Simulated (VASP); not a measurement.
These are revTPSS meta-GGA, VASP's PBE PAW potentials (set 64) (plane waves; VASP) values and carry that method's errors.

Input for VASP

### POSCAR
```
MnAs
1
    1.7860958697    -3.0936083513     0.0000000000
    1.7860958697     3.0936083513     0.0000000000
   -0.0000000000    -0.0000000000     5.3922245456
Mn As
2 2
Direct
  0.0000000000   0.0000000000   0.5000000000
  0.0000000000   0.0000000000   0.0000000000
  0.3333330000   0.6666670000   0.2500000000
  0.6666670000   0.3333330000   0.7500000000
```

KPOINTS:
```
Automatic mesh
0
Gamma
9 9 5
0 0 0
```

**INCAR**
```
! general
SYSTEM  = MnAs
PREC    = Accurate
ENCUT   = 520   ! plane-wave cut-off (eV)
LREAL   = .FALSE.   ! projection in real space or not
LASPH   = .TRUE.   ! aspherical one-centre terms

! electronic loop
EDIFF   = 1E-6
NELM    = 100   ! most electronic steps
ALGO    = Normal
LMAXMIX = 4   ! l cut-off of mixed one-centre charges
LMIXTAU = .TRUE.

! smearing
ISMEAR  = 1
SIGMA   = 0.1   ! width (eV)

! functional
METAGGA = RTPSS

! spin
ISPIN   = 2   ! spin-polarised
MAGMOM  = 3.6 3.6 0.0 0.0

! ions
IBRION  = 2   ! conjugate gradients
NSW     = 60
ISIF    = 3   ! ions, shape and volume
EDIFFG  = -0.02   ! ionic stop

! output
LWAVE   = .FALSE.
LCHARG  = .FALSE.
LORBIT  = 10
```

POTCAR, in this order: Mn_pv As (PBE.64 set). Program: vasp_std.

The resulting files:

File OUTCAR:
```
 ion  position               nearest neighbor table
   1  0.000  0.000  0.500-   3 2.46   4 2.46   4 2.46   3 2.46   4 2.46   3 2.46   2 2.70   2 2.70
  LATTYP: Found a hexagonal cell.
 ALAT       =     3.5721913564
 C/A-ratio  =     1.5095004740
 Subroutine PRICEL returns:
 Original cell was already a primitive cell.
 Subroutine GETGRP returns: Found 24 space group operations
The static configuration has the point symmetry D_3d.
 The point group associated with its full space group is D_6h.
The dynamic configuration has the point symmetry D_3d.
The overall configuration has the point symmetry D_3d.
 Subroutine INISYM returns: Found 24 space group operations
 Subroutine IBZKPT returns following result:
 Found     36 irreducible k-points:

 Following reciprocal coordinates:
            Coordinates               Weight
  0.000000  0.000000  0.000000      1.000000
  0.111111  0.000000  0.000000      6.000000
  0.222222  0.000000  0.000000      6.000000
  0.333333  0.000000  0.000000      6.000000
  0.444444  0.000000  0.000000      6.000000
  0.111111  0.111111  0.000000      6.000000
  0.222222  0.111111  0.000000     12.000000
  0.333333  0.111111  0.000000     12.000000
  0.444444  0.111111  0.000000      6.000000
  0.222222  0.222222  0.000000      6.000000
  0.333333  0.222222  0.000000     12.000000
  0.333333  0.333333  0.000000      2.000000
  0.000000  0.000000  0.200000      2.000000
  0.111111  0.000000  0.200000     12.000000
  0.222222  0.000000  0.200000     12.000000
  0.333333  0.000000  0.200000     12.000000
  0.444444  0.000000  0.200000     12.000000
  0.111111  0.111111  0.200000     12.000000
  0.222222  0.111111  0.200000     24.000000
  0.333333  0.111111  0.200000     24.000000
  0.444444  0.111111  0.200000     12.000000
  0.222222  0.222222  0.200000     12.000000
  0.333333  0.222222  0.200000     24.000000
  0.333333  0.333333  0.200000      4.000000
  0.000000  0.000000  0.400000      2.000000
  0.111111  0.000000  0.400000     12.000000
  0.222222  0.000000  0.400000     12.000000
  0.333333  0.000000  0.400000     12.000000
  0.444444  0.000000  0.400000     12.000000
  0.111111  0.111111  0.400000     12.000000
  0.222222  0.111111  0.400000     24.000000
  0.333333  0.111111  0.400000     24.000000
  0.444444  0.111111  0.400000     12.000000
  0.222222  0.222222  0.400000     12.000000
  0.333333  0.222222  0.400000     24.000000
  0.333333  0.333333  0.400000      4.000000
   k-points           NKPTS =     36   k-points in BZ     NKDIM =     36   number of bands    NBANDS=     26
   number of dos      NEDOS =    301   number of ions     NIONS =      4
   total plane-waves  NPLWV =  31360
   dimension x,y,z NGX =    28 NGY =   28 NGZ =   40
   dimension x,y,z NGXF=    56 NGYF=   56 NGZF=   80
   ions per type =               2   2
   PREC   = accura    normal or accurate (medium, high low for compatibility)
   ISTART =      0    job   : 0-new  1-cont  2-samecut
   ICHARG =      2    charge: 1-file 2-atom 10-const
   ISPIN  =      2    spin polarized calculation?
   LNONCOLLINEAR =      F non collinear calculations
   LSORBIT =      F    spin-orbit coupling
   INIWAV =      1    electr: 0-lowe 1-rand  2-diag
   ENCUT  =  520.0 eV  38.22 Ry    6.18 a.u.   6.64  6.64 10.03*2*pi/ulx,y,z
   NELM   =    100;   NELMIN=  2; NELMDL= -5     # of ELM steps
   EDIFF  = 0.1E-05   stopping-criterion for ELM
   LREAL  =      F    real-space projection
   NLSPLINE    = F    spline interpolate recip. space projectors
   LMAXMIX     =    4 max onsite mixed and CHGCAR
   VOSKOWN=      0    Vosko Wilk Nusair interpolation
   EDIFFG = -.2E-01   stopping-criterion for IOM
...
```

### OSZICAR
```
       N       E                     dE             d eps       ncg     rms          rms(c)
DAV:   1     0.435788749565E+03    0.43579E+03   -0.22658E+04  3752   0.185E+03
DAV:   2     0.417792292624E+02   -0.39401E+03   -0.37807E+03  3806   0.529E+02
DAV:   3     0.116467905254E+02   -0.30132E+02   -0.28777E+02  4938   0.162E+02
DAV:   4     0.106753789119E+02   -0.97141E+00   -0.96336E+00  4338   0.281E+01
DAV:   5     0.106516877519E+02   -0.23691E-01   -0.23663E-01  4746   0.486E+00    0.160E+01
DAV:   6    -0.182788654038E+02   -0.28931E+02   -0.11993E+02  3748   0.133E+02    0.821E+00
DAV:   7    -0.118944459615E+02    0.63844E+01   -0.19486E+01  3884   0.430E+01    0.118E+01
DAV:   8    -0.106667483873E+02    0.12277E+01   -0.62904E+00  3928   0.312E+01    0.386E+00
DAV:   9    -0.106928078119E+02   -0.26059E-01   -0.47510E-01  3966   0.458E+00    0.217E+00
DAV:  10    -0.107208089281E+02   -0.28001E-01   -0.96410E-02  4078   0.294E+00    0.946E-01
DAV:  11    -0.106906084395E+02    0.30200E-01   -0.60951E-02  3862   0.274E+00    0.722E-01
DAV:  12    -0.106904436523E+02    0.16479E-03   -0.70164E-03  4084   0.930E-01    0.304E-01
DAV:  13    -0.106896519210E+02    0.79173E-03   -0.14578E-03  4078   0.346E-01    0.146E-01
DAV:  14    -0.106896660552E+02   -0.14134E-04   -0.12479E-03  3894   0.335E-01    0.459E-02
DAV:  15    -0.106895570641E+02    0.10899E-03   -0.20834E-04  3920   0.161E-01    0.313E-02
DAV:  16    -0.106895402841E+02    0.16780E-04   -0.37284E-05  4182   0.679E-02    0.101E-02
DAV:  17    -0.106895404582E+02   -0.17410E-06   -0.37023E-06  3666   0.181E-02
   1 F= -.10689540E+02 E0= -.10689661E+02  d E =-.106895E+02  mag=     5.5369
       N       E                     dE             d eps       ncg     rms          rms(c)
DAV:   1    -0.121211847599E+02   -0.14316E+01   -0.17878E+01  3850   0.533E+01    0.113E+01
DAV:   2    -0.121899287514E+02   -0.68744E-01   -0.16073E+01  3954   0.476E+01    0.125E+01
DAV:   3    -0.107215454321E+02    0.14684E+01   -0.29697E+00  3924   0.197E+01    0.163E+00
DAV:   4    -0.107157146306E+02    0.58308E-02   -0.23980E-01  4050   0.364E+00    0.110E+00
DAV:   5    -0.107002187676E+02    0.15496E-01   -0.62465E-02  3966   0.254E+00    0.425E-01
DAV:   6    -0.107005609442E+02   -0.34218E-03   -0.16405E-03  4032   0.381E-01    0.222E-01
DAV:   7    -0.107004377289E+02    0.12322E-03   -0.46266E-04  4356   0.170E-01    0.783E-02
DAV:   8    -0.107003880214E+02    0.49708E-04   -0.13365E-04  3950   0.116E-01    0.260E-02
DAV:   9    -0.107003852562E+02    0.27652E-05   -0.14090E-05  4116   0.352E-02    0.873E-03
DAV:  10    -0.107003885624E+02   -0.33062E-05   -0.14410E-06  2440   0.121E-02    0.528E-03
DAV:  11    -0.107003889539E+02   -0.39151E-06   -0.52650E-07  1980   0.667E-03
   2 F= -.10700389E+02 E0= -.10700122E+02  d E =-.108485E-01  mag=     5.7492
       N       E                     dE             d eps       ncg     rms          rms(c)
DAV:   1    -0.108738867382E+02   -0.17350E+00   -0.22670E+00  3890   0.185E+01    0.385E+00
DAV:   2    -0.108413909734E+02    0.32496E-01   -0.14713E+00  3928   0.149E+01    0.391E+00
DAV:   3    -0.107071658631E+02    0.13423E+00   -0.32740E-01  3936   0.716E+00    0.636E-01
DAV:   4    -0.107066655788E+02    0.50028E-03   -0.19366E-02  3850   0.825E-01    0.375E-01
DAV:   5    -0.107046162305E+02    0.20493E-02   -0.66641E-03  3988   0.902E-01    0.121E-01
DAV:   6    -0.107047151806E+02   -0.98950E-04   -0.26339E-04  4002   0.179E-01    0.679E-02
DAV:   7    -0.107047290564E+02   -0.13876E-04   -0.30632E-05  4128   0.625E-02    0.315E-02
DAV:   8    -0.107047466208E+02   -0.17564E-04   -0.99790E-06  4002   0.350E-02    0.833E-03
DAV:   9    -0.107047470266E+02   -0.40582E-06   -0.13830E-06  2290   0.127E-02
   3 F= -.10704747E+02 E0= -.10704904E+02  d E =-.152066E-01  mag=     5.6111
```

### OUTCAR
```
------------------------ aborting loop because EDIFF is reached ----------------------------------------
  FORCE on cell =-STRESS in cart. coord.  units (eV):
  Direction    XX          YY          ZZ          XY          YZ          ZX
  --------------------------------------------------------------------------------------
  Total       -0.0660361     -0.0660361      0.0238583      0.0000000      0.0000000     -0.0000000
  in kB       -1.7292630     -1.7292625      0.6247678      0.0000000      0.0000000     -0.0000000
  external PRESSURE =      -0.9445859 kB  Pullay stress =       0.0000000 kB
  volume of cell :       61.18
      direct lattice vectors                 reciprocal lattice vectors
     1.800103630 -3.117870493  0.000000000     0.277761786 -0.160365865 -0.000000000
     1.800103630  3.117870493  0.000000000     0.277761786  0.160365865 -0.000000000
     0.000000000  0.000000000  5.450614777     0.000000000  0.000000000  0.183465543
 POSITION                                       TOTAL-FORCE (eV/Angst)
 -----------------------------------------------------------------------------------
      0.00000     -0.00000      2.72531        -0.000000      0.000000      0.000000
      0.00000     -0.00000      0.00000        -0.000000      0.000000      0.000000
      1.80010      1.03929      1.36265         0.000000      0.000000      0.000000
      1.80010     -1.03929      4.08796         0.000000     -0.000000      0.000000
 -----------------------------------------------------------------------------------
    total drift:                               -0.000000      0.000000      0.000000
  FREE ENERGIE OF THE ION-ELECTRON SYSTEM (eV)
  ---------------------------------------------------
  free  energy   TOTEN  =       -10.7047470266 eV

  energy  without entropy=      -10.7052188980  energy(sigma->0) =      -10.70490432

 total charge

# of ion       s       p       d       tot
------------------------------------------
    1        0.301   6.282   5.173  11.756
    2        0.301   6.282   5.173  11.756
    3        1.211   1.564   0.067   2.842
    4        1.211   1.564   0.067   2.842
--------------------------------------------------
tot          3.024  15.691  10.482  29.196

 magnetization (x)

# of ion       s       p       d       tot
------------------------------------------
    1        0.019   0.024   2.858   2.901
    2        0.019   0.024   2.858   2.901
    3       -0.002  -0.132   0.006  -0.128
    4       -0.002  -0.132   0.006  -0.128
--------------------------------------------------
tot          0.034  -0.216   5.728   5.546

 reached required accuracy - stopping structural energy minimisation
```
(Selected blocks of OUTCAR.)

**CONTCAR**
```
MnAs
   1.00000000000000
     1.8001036297625619   -3.1178704930242875    0.0000000000000000
     1.8001036297625619    3.1178704930242875    0.0000000000000000
     0.0000000000000000    0.0000000000000000    5.4506147768547351
  Mn              As
     2     2
Direct
     0.0000000000000000    0.0000000000000000    0.5000000000000000
     0.0000000000000000    0.0000000000000000    0.0000000000000000
     0.3333330000000032    0.6666669999999968    0.2500000000000000
     0.6666669999999968    0.3333330000000032    0.7500000000000000
```

Energy and stress use the plane-wave basis of the starting cell. The moments were started parallel, and other spin orders were not tried in this run.

The compound is MnAs in the NiAs type structure. This run relaxes it. Symmetry was kept, so distortions that lower it aren't found. The start is the result of an earlier pass.
